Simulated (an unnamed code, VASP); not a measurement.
# Al (110): VASP beside the unnamed code

One calculation is typed for both programs; each brings its own data sets. How far apart do they land? The cell is taken from a series of runs on this material, whose earlier steps may have relaxed, scaled, displaced or heated it; both programs get it as it stands.

Method: plane waves, with VASP 6.6.1 beside it; PBE, in the unnamed code.

### 1. The starting structure

The cell holds 8 atoms: 8 Al. Its edges and angles: a = 4.050 Å, b = 2.864 Å, c = 28.023 Å, α = 90.0°, β = 90.0°, γ = 90.0°. Vacuum lies along c.

### 2. VASP: single point, PBE, pair 1

A single point takes one fixed geometry, so differences don't come from the geometry; what else differs is listed under the comparison.

Lines of VASP's logs that name or quote its potential files are left out.

File INCAR:

```
SYSTEM = Al
PREC = Accurate
ENCUT = 400
EDIFF = 1E-06
NELM = 120
ISMEAR = -1
SIGMA = 0.1
LREAL = .FALSE.
ALGO = Normal
GGA = PE
NBANDS = 20
LORBIT = 11
LWAVE = .FALSE.
LCHARG = .FALSE.
ISIF = 2
LDIPOL = .TRUE.
IDIPOL = 3
DIPOL = 0.5 0.5 0.5
LVHAR = .TRUE.
LASPH = .TRUE.
GGA_COMPAT = .FALSE.
NELMDL = -8
KPAR = 4
```

File POSCAR:

```
Al
1.0
    4.0500000000      0.0000000000      0.0000000000
    0.0000000000      2.8637824638      0.0000000000
    0.0000000000      0.0000000000     28.0232386233
Al
8
Direct
    0.5000000000      0.5000000000      0.3211620227
    1.0000000000      0.0000000000      0.3722585877
    0.5000000000      0.5000000000      0.4233551526
    1.0000000000      0.0000000000      0.4744517175
    0.5000000000      0.5000000000      0.5255482825
    1.0000000000      0.0000000000      0.5766448474
    0.5000000000      0.5000000000      0.6277414123
    1.0000000000      0.0000000000      0.6788379773
```

File KPOINTS:

```
Automatic mesh
0
Gamma
10 14 1
0 0 0
```

Potentials, in the order of the species: Al (PBE family, release 64).

Launch:

```console
$ mpirun -np 4 vasp_std
```

Numbers of over 12 decimals in the logs are rounded to 6 here.

What it wrote:

```text
[banner, memory and clock lines left out]
running    4 mpi-ranks, on    1 nodes
 distrk:  each k-point on    1 cores,    4 groups
 distr:  one band on    1 cores,    1 groups

 POSCAR found type information on POSCAR Al
 POSCAR found :  1 types and       8 ions
 LDA part: xc-table for (Slater+PW92), standard interpolation
 POSCAR, INCAR and KPOINTS ok, starting setup
 FFT: planning ... GRIDC
 FFT: planning ... GRID_SOFT
 FFT: planning ... GRID
 WAVECAR not read
 entering main loop
       N       E                     dE             d eps       ncg     rms          rms(c)
DAV:   1     0.608266595988E+02    0.60827E+02   -0.66968E+03  1920   0.702E+02
DAV:   2    -0.259327960501E+02   -0.86759E+02   -0.83972E+02  2724   0.129E+02
DAV:   3    -0.296195450664E+02   -0.36867E+01   -0.35973E+01  2516   0.272E+01
DAV:   4    -0.297727026557E+02   -0.15316E+00   -0.15298E+00  3308   0.663E+00
DAV:   5    -0.297753379738E+02   -0.26353E-02   -0.26351E-02  3068   0.787E-01
DAV:   6    -0.297754842473E+02   -0.14627E-03   -0.14627E-03  3312   0.152E-01
DAV:   7    -0.297754905159E+02   -0.62686E-05   -0.62685E-05  3056   0.253E-02
DAV:   8    -0.297754910816E+02   -0.56568E-06   -0.56570E-06  2760   0.621E-03    0.406E+00
DAV:   9    -0.291100465540E+02    0.66544E+00   -0.92904E+00  2172   0.984E+00    0.267E+00
DAV:  10    -0.286577267751E+02    0.45232E+00   -0.29740E+00  2152   0.712E+00    0.161E+00
DAV:  11    -0.285688988948E+02    0.88828E-01   -0.33153E-01  2276   0.224E+00    0.366E-01
DAV:  12    -0.285673085392E+02    0.15904E-02   -0.21299E-02  2424   0.661E-01    0.250E-01
DAV:  13    -0.285654276357E+02    0.18809E-02   -0.24693E-03  2612   0.226E-01    0.138E-01
DAV:  14    -0.285636407374E+02    0.17869E-02   -0.19271E-03  2292   0.138E-01    0.500E-02
[...]
DAV:  19    -0.285646269597E+02   -0.81255E-04   -0.62721E-06  2008   0.797E-03    0.188E-03
DAV:  20    -0.285646571334E+02   -0.30174E-04   -0.37348E-06  1820   0.476E-03    0.118E-03
DAV:  21    -0.285646726266E+02   -0.15493E-04   -0.28137E-06  1796   0.364E-03    0.667E-04
DAV:  22    -0.285646893394E+02   -0.16713E-04   -0.99912E-07  1620   0.230E-03    0.586E-04
DAV:  23    -0.285647029003E+02   -0.13561E-04   -0.76327E-07  1628   0.196E-03    0.362E-04
DAV:  24    -0.285647075270E+02   -0.46267E-05   -0.13943E-07  1576   0.116E-03    0.142E-04
DAV:  25    -0.285647089370E+02   -0.14100E-05   -0.45608E-08  1532   0.723E-04    0.109E-04
DAV:  26    -0.285647097314E+02   -0.79441E-06   -0.42147E-08  1480   0.588E-04
   1 F= -.28564710E+02 E0= -.28502063E+02  d E =-.125293E+00
```

From OUTCAR (step 2):

```text
ion  position               nearest neighbor table
   1  0.500  0.500  0.321-   2 2.86   2 2.86   2 2.86   2 2.86   3 2.86
   2  0.000  0.000  0.372-   4 2.86   3 2.86   3 2.86   3 2.86   3 2.86   1 2.86   1 2.86   1 2.86
                             1 2.86
   3  0.500  0.500  0.423-   2 2.86   4 2.86   2 2.86   4 2.86   2 2.86   4 2.86   2 2.86   4 2.86
                             5 2.86   1 2.86
   4  0.000  0.000  0.474-   2 2.86   3 2.86   3 2.86   3 2.86   3 2.86   5 2.86   5 2.86   5 2.86
                             5 2.86   6 2.86
   5  0.500  0.500  0.526-   7 2.86   6 2.86   6 2.86   6 2.86   6 2.86   4 2.86   4 2.86   4 2.86
                             4 2.86   3 2.86
   6  0.000  0.000  0.577-   5 2.86   7 2.86   5 2.86   7 2.86   5 2.86   7 2.86   5 2.86   7 2.86
                             4 2.86   8 2.86
   7  0.500  0.500  0.628-   5 2.86   6 2.86   6 2.86   6 2.86   6 2.86   8 2.86   8 2.86   8 2.86
                             8 2.86
   8  0.000  0.000  0.679-   7 2.86   7 2.86   7 2.86   7 2.86   6 2.86

  LATTYP: Found a simple orthorhombic cell.
 ALAT       =     2.8637824638
 B/A-ratio  =     1.4142135624
 C/A-ratio  =     9.7853936106

 Subroutine GETGRP returns: Found  8 space group operations
 (whereof  4 operations were pure point group operations)

The static configuration has the point symmetry C_2v.
 The point group associated with its full space group is D_2h.

 Found     48 irreducible k-points:

   k-points           NKPTS =     48   k-points in BZ     NKDIM =     48   number of bands    NBANDS=     20

   dimension x,y,z NGX =    28 NGY =   20 NGZ =  192
   dimension x,y,z NGXF=    56 NGYF=   40 NGZF=  384

   ENCUT  =  400.0 eV  29.40 Ry    5.42 a.u.   6.60  4.67 45.70*2*pi/ulx,y,z

   NELECT =      24.0000    total number of electrons

 k-points in reciprocal lattice and weights: Automatic mesh
   0.00000000  0.00000000  0.00000000       0.007
   0.10000000  0.00000000  0.00000000       0.014
   0.20000000  0.00000000  0.00000000       0.014
   0.30000000  0.00000000  0.00000000       0.014
   0.40000000  0.00000000  0.00000000       0.014
   0.50000000  0.00000000  0.00000000       0.007
   0.00000000  0.07142857  0.00000000       0.014
   0.10000000  0.07142857  0.00000000       0.029
   0.20000000  0.07142857  0.00000000       0.029
[...]
0.40000000  0.50000000  0.00000000       0.014
   0.50000000  0.50000000  0.00000000       0.007

 dipolmoment           0.000000      0.000000      0.000000 electrons x Angstroem

 average (electrostatic) potential at core
       1 -79.8581       2 -79.8200       3 -79.7616       4 -79.7821       5 -79.7821
       6 -79.7616       7 -79.8200       8 -79.8581

 E-fermi :   0.8590

 k-point     1 :       0.0000    0.0000    0.0000
  band No.  band energies     occupation
    ...
      8      -1.1113      2.00000
      9      -0.5417      2.00000
     10      -0.4665      2.00000
     11       0.0284      1.99951
     12       0.3217      1.99077
     13       1.2269      0.04926
     14       1.5658      0.00170
     15       1.8714      0.00008
     16       3.2228      0.00000
     17       3.4407      0.00000
    ...

 k-point     2 :       0.1000    0.0000    0.0000
  band No.  band energies     occupation
    ...
      8      -2.1683      2.00000
      9      -0.9910      2.00000
     10      -0.5219      2.00000
     11       0.6802      1.71340
     12       0.7761      1.39243
     13       1.5172      0.00277
     14       1.5341      0.00234
     15       2.5298      0.00000
     16       2.8506      0.00000
     17       3.6601      0.00000
    ...

 k-point     3 :       0.2000    0.0000    0.0000
  band No.  band energies     occupation
    ...
      7      -3.5257      2.00000
      8      -2.5243      2.00000
      9      -2.0725      2.00000
     10      -0.9864      2.00000
     11       0.0191      1.99955
     12       1.0171      0.34131
     13       2.0437      0.00001
     14       2.6720      0.00000
     15       3.2744      0.00000
     16       3.3906      0.00000
    ...

  Total       -1.7774650     -3.6198478     -0.0946493      0.0000000      0.0000000      0.0000000
  in kB       -8.7618994    -17.8438069     -0.4665677      0.0000000      0.0000000      0.0000000
  external PRESSURE =      -9.0240913 kB  Pullay stress =       0.0000000 kB

  energy-cutoff  :      400.00
  volume of cell :      325.02
      direct lattice vectors                 reciprocal lattice vectors
     4.050000000  0.000000000  0.000000000     0.246913580  0.000000000  0.000000000
     0.000000000  2.863782464  0.000000000     0.000000000  0.349188534  0.000000000
     0.000000000  0.000000000 28.023238623     0.000000000  0.000000000  0.035684669

 POSITION                                       TOTAL-FORCE (eV/Angst)
 -----------------------------------------------------------------------------------
      2.02500      1.43189      9.00000         0.000000      0.000000      0.179553
      0.00000      0.00000     10.43189         0.000000      0.000000     -0.190290
      2.02500      1.43189     11.86378         0.000000      0.000000     -0.063384
      0.00000      0.00000     13.29567         0.000000      0.000000     -0.063937
      2.02500      1.43189     14.72756         0.000000      0.000000      0.063937
      0.00000      0.00000     16.15946         0.000000      0.000000      0.063384
      2.02500      1.43189     17.59135         0.000000      0.000000      0.190290
      0.00000      0.00000     19.02324         0.000000      0.000000     -0.179553
 -----------------------------------------------------------------------------------
    total drift:                               -0.000000      0.000000     -0.000000

  FREE ENERGIE OF THE ION-ELECTRON SYSTEM (eV)
  ---------------------------------------------------
  free  energy   TOTEN  =       -28.5647097314 eV

  energy  without entropy=      -28.4394162584  energy(sigma->0) =      -28.50206299

 vacuum level on the upper side and lower side of the slab         4.981         4.981

 total charge
# of ion       s       p       d       tot
------------------------------------------
    1        0.478   0.281   0.000   0.758
    2        0.433   0.328   0.000   0.761
    3        0.431   0.337   0.000   0.769
    4        0.430   0.336   0.000   0.766
    5        0.430   0.336   0.000   0.766
    6        0.431   0.337   0.000   0.769
    7        0.433   0.328   0.000   0.761
    8        0.478   0.281   0.000   0.758
--------------------------------------------------
tot          3.543   2.565   0.000   6.108

[... 3 further parts left out ...]
```

### 3. The unnamed code: single point, PBE, pair 1

The unnamed code runs on its default PAW (the set named soft_2) files.

The same cell, functional, mesh and smearing now go to the unnamed code, which takes its cutoff from its data sets.

File input.yaml:

```yaml
crystal:
  lattice:
    - [4.05, 0.0, 0.0]
    - [0.0, 2.8637824638, 0.0]
    - [0.0, 0.0, 28.0232386233]
  atoms:
    - { symbol: Al, position: [0.5, 0.5, 0.3211620227] }
    - { symbol: Al, position: [0.0, 0.0, 0.3722585877] }
    - { symbol: Al, position: [0.5, 0.5, 0.4233551526] }
    - { symbol: Al, position: [0.0, 0.0, 0.4744517175] }
    - { symbol: Al, position: [0.5, 0.5, 0.5255482825] }
    - { symbol: Al, position: [0.0, 0.0, 0.5766448474] }
    - { symbol: Al, position: [0.5, 0.5, 0.6277414123] }
    - { symbol: Al, position: [0.0, 0.0, 0.6788379773] }
kpoints:
  mp_grid: { grid: [10, 14, 1] }
hamiltonian:
  xc: pbe
scf:
  occupations: { method: fermi_dirac, width: 0.1 }
  convergence: { dr2_threshold: 1.0e-09 }
efield:
  axis: 3
  dipole_correction: true
  ramp_position: 0.97
  ramp_width: 0.06
output:
  write_potential: true
  write_density: true
  volumetric_format: npy
```

Launch:

```console
$ dft run input.yaml --threads 2 --pin off --max-ram 3072MiB --backend cpu --events-out ev --progress --plain --runs-dir out
```

What it wrote:

```text
Engine: dft, aarch64-unknown-linux-gnu
Pseudopotentials: kind: paw
Pseudopotential: Al, paw, valence charge 3, recommended cutoff 420 eV (normal), Al.paw
Functional definition: PBE
  parameter kappa = 0.804
  parameter beta = 0.066725
  exchange = pbe_x(kappa = kappa, mu = beta*pi^2/3)
  correlation = pbe_c(beta = beta)
Crystal: 8 atoms, lattice volume = 325.022 Å³
Basis set: ecut = 420 eV, 6369 PW (Γ)
Bands: 20, of which v1, the nominal top of the filled ones, is band 12 counted from 1 (11 counted from 0)
Symmetry: 4 space group operations
k-points: 48 of 140
Non-local potential: Al, projectors of the file, l = 0: 2, l = 1: 2, l = 2: 1
PAW form: soft (Blöchl's): semilocal exchange-correlation on the pseudo side does not see the compensation charge
PAW one-centre angular grid: Al, 110 points (default); XC on 64 Gauss nodes
Initial density: superposition of atomic densities (neutral atoms: chi_scale 0, normalization atom), corrected by the library's trained network
Initial wavefunctions: pseudopotential atomic-orbital guess
Functional: x = pbe(κ = 0.804, μ = 0.219515), c = pbe(β = 0.066725)
SCF iter   1: F=—  HF=-4298.617713 eV  |F-HF|=—  |Δ(HF+E_count)|=         —  Δρ=9.68e-4  dr2=8.25e-3  ethr=1.77e-3  p=0.000 e·Å  D=1.67e-14 V/Å  ΔV_dip=-0.00 eV  dr2_dipole=1.50e-7  V_vac-E_F(+/−)=4.01/4.01 eV  ⟨swp⟩=8.9  Hψ=6787  notcnv=0
efield: sawtooth ramp at fractional position 0.9700 (set: `efield.ramp_position`, or a place that a band, a saddle search or an elastic batch's reference lends), width 0.0600; the density the first Hamiltonian is built on has a dipole p = 0.000 e·Å; the dipole correction subtracts the counter field D = 1.67e-14 V/Å, which shifts the + side's vacuum level by -0.00 eV against the − side's; the planar-averaged density in the ramp window peaks in size at 6.0e-6 e/Å³
preconditioner: auto → LDOS  [metal: Δε(μ)=0.009 eV  Ē_g=6.338 eV  σ=0.100 eV  W_gap=0.02  n_scr=28 (ndim 8)  ℏωp=10.1 eV  f_vac=0.483  D(μ)=3.84/eV (n_scr^D=12)  β→1.0]
SCF iter   2: F=—  HF=-4298.618332 eV  |F-HF|=—  |Δ(HF+E_count)|=   6.19e-4  Δρ=2.18e-4  dr2=2.35e-4  ethr=3.44e-5  p=0.000 e·Å  D=1.09e-5 V/Å  ΔV_dip=-0.00 eV  dr2_dipole=1.60e-7  V_vac-E_F(+/−)=4.11/4.11 eV  ⟨swp⟩=2.6  Hψ=2032  notcnv=0  defer=10
SCF iter   3: F=—  HF=-4298.618440 eV  |F-HF|=—  |Δ(HF+E_count)|=   1.08e-4  Δρ=6.75e-5  dr2=3.27e-5  ethr=9.81e-7  p=-0.000 e·Å  D=-9.15e-7 V/Å  ΔV_dip=0.00 eV  dr2_dipole=5.91e-9  V_vac-E_F(+/−)=4.12/4.12 eV  ⟨swp⟩=2.4  Hψ=1656  notcnv=0  defer=10
SCF iter   4: F=—  HF=-4298.618445 eV  |F-HF|=—  |Δ(HF+E_count)|=   4.70e-6  Δρ=1.61e-5  dr2=1.87e-6  ethr=1.36e-7  p=0.000 e·Å  D=5.61e-7 V/Å  ΔV_dip=-0.00 eV  dr2_dipole=1.46e-9  V_vac-E_F(+/−)=4.12/4.12 eV  ⟨swp⟩=2.5  Hψ=1535  notcnv=0  defer=10
SCF iter   5: F=—  HF=-4298.618473 eV  |F-HF|=—  |Δ(HF+E_count)|=   2.79e-5  Δρ=5.27e-6  dr2=1.74e-7  ethr=7.80e-9  p=0.000 e·Å  D=2.24e-8 V/Å  ΔV_dip=-0.00 eV  dr2_dipole=1.33e-12  V_vac-E_F(+/−)=4.12/4.12 eV  ⟨swp⟩=2.5  Hψ=1595  notcnv=0  defer=10
SCF iter   6: F=—  HF=-4298.618473 eV  |F-HF|=—  |Δ(HF+E_count)|=   2.04e-7  Δρ=9.93e-7  dr2=1.01e-8  ethr=7.26e-10  p=-0.000 e·Å  D=-1.11e-7 V/Å  ΔV_dip=0.00 eV  dr2_dipole=2.59e-13  V_vac-E_F(+/−)=4.12/4.12 eV  ⟨swp⟩=2.6  Hψ=1473  notcnv=0  defer=10
SCF iter   7: F=-4298.618473 eV  HF=-4298.618473 eV  |F-HF|=3.37e-11  |Δ(HF+E_count)|=   6.35e-9  Δρ=1.58e-7  dr2=2.90e-10  ethr=4.17e-12  p=0.000 e·Å  D=4.55e-8 V/Å  ΔV_dip=-0.00 eV  dr2_dipole=1.22e-12  V_vac-E_F(+/−)=4.12/4.12 eV  ⟨swp⟩=8.7  Hψ=3833  notcnv=0
SCF 1 converged in 7 iterations: F = -4298.618473 eV  dr2 = 2.90e-10
  greatest PAW one-centre occupation: 0.483 electrons in one spin orbital (limit 2), on the Al atom at site 7 (counted from 0), in its partial waves of l = 0
WARN: The output density's exchange-correlation potential varies sharply where the density is thin. Do not read a vacuum level from v_tot or v_xc, or from such a field of the output density. On a cell that repeats whose density bears no net charge and no dipole along the vacuum's axis use v_es (v_loc + v_h of the components); under efield.dipole_correction with no amplitude use v_es + v_field, which holds any externa [...]
SCF converged after 7 iterations
Free energy (F): -4298.618473 eV
Harris-Foulkes:  -4298.618473 eV  (|F-HF|=3.37e-11)
Internal energy: -4298.493059 eV  (E = F + TS)
E sigma→0 (E₀):  -4298.555766 eV
Entropy (-TS):   -0.125413 eV (-15.677 meV/atom)
Fermi energy:    0.836239 eV
Dipole field:    D = -0.000001 V/Å  (p = -0.000002 e·Å, saw-weighted, corrected)
Work function:   Φ+ = 4.1195 eV   Φ− = 4.1194 eV
Levels:          The Fermi level and band energies are counted from a zero that moves with the ramp; work functions are not
--- Per-component energies (eV) ---
  E_band       = -79.780477
  E_kinetic    = 174.155361
  E_local      = -7183.120890  (includes V_loc(G=0)·N_el)
  E_nonlocal   = 83.418881
  E_hartree    = 3550.132487
  E_xc         = -313.279829
  E_vxc        = -225.475097  (∫ρ·V_xc dr)
  E_paw        = -3738.349026  (= ΣΔE_a)
  E_vpaw       = -29.024794  (= ΣTr[D̂ρ^β])
  E_aug_tail   = -0.000017  (compensation charges beyond the density's cutoff)
  E_efield     = 0.000000  (sawtooth field / dipole correction)
  E_vefield    = 0.000000  (∫n·V_field dr)
  E_ewald      = 3128.549972
  E_smearing   = -0.125413  (= −TS)
  E_closure    = -0.000000  (closes the sum)
  Σ components = -4298.618473   (vs F -4298.618473, Δ=0.00e0)
--- Band table (eV; the first three rows and the last of 48) ---
  k-point 0: bands = [... 8 lower, -0.5624, -0.4911, 0.0074, 0.2964, 1.2046, 1.5422, 1.8465, 3.1974, ... 4 higher]
  k-point 1: bands = [... 8 lower, -0.4801, -0.4026, 0.0918, 0.3835, 1.2845, 1.6266, 1.9202, 3.2763, ... 4 higher]
  k-point 2: bands = [... 8 lower, -0.2411, -0.1420, 0.3448, 0.6394, 1.4868, 1.8799, 2.0826, 2.8663, ... 4 higher]
  k-point 47: bands = [... 8 lower, -1.6935, -1.6935, -1.3855, -1.3855, -0.3215, -0.3215, 0.5265, 0.5265, ... 4 higher]
```

Wall time 48 s (2 threads of Arm Neoverse N1, shared host).

The column dr2 measures how far the density is from self-consistency, as an energy; F and HF (Harris–Foulkes) agree once it is small.

### 4. Side by side

Known differences besides the potentials themselves: the cutoff is 420 eV in the unnamed code and 400 eV in VASP. Total energies have different zeros and are not compared.

Both answers:

```csv
quantity,unnamed code,VASP,difference
"work function, lower of the two faces (eV)",4.12,4.12,0.00
"work function, higher of the two faces (eV)",4.12,4.12,0.00
```

Where the cell holds vacuum, a pressure given here is an average over it and none of the material.

(Continued in part 2 of 2.)

[Lines on the potential files, build, host, timing and source positions are cut from VASP's logs without a mark.]

[Logs are printed without paths, hosts, clocks, repeated set-up lines and the standing remarks that a program may print on its own settings, such as how far it seeks lower states.]

[Hosts, paths, dates, database ids (printed as entryN), source tags and the programs' standing remarks are cut or masked in the printed files.]

[VASP runs that did not converge can be left out without a line of their own.]
